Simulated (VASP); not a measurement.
Calculation: r2SCAN meta-GGA, VASP's PBE PAW potentials (set 64) (plane waves; VASP 6.6.1). For the first row: Run with 400 eV cut-off, 13×13×13 Γ-centred mesh, tetrahedra with Blöchl corrections, potentials W_sv Ge_d.

| system | energy (eV/atom) |
|---|---|
| GeW (hypothetical crystal, relaxed from the CsCl structure, space group Pm-3m) | -32.1082 |
| W (bcc) | -51.3529 |
| Ge (diamond) | -13.8670 |

The references are the elements' solids at the same level; no temperature or zero-point terms are added.  Spin-orbit coupling is left out.

**Question.** What is the formation energy per atom of GeW in this hypothetical CsCl-type structure?

**Answer.** The references average (1×(-51.3529) + 1×(-13.8670))/2 = -32.6099 eV, so the formation energy is -32.1082 − (-32.6099) = 0.502 eV/atom.
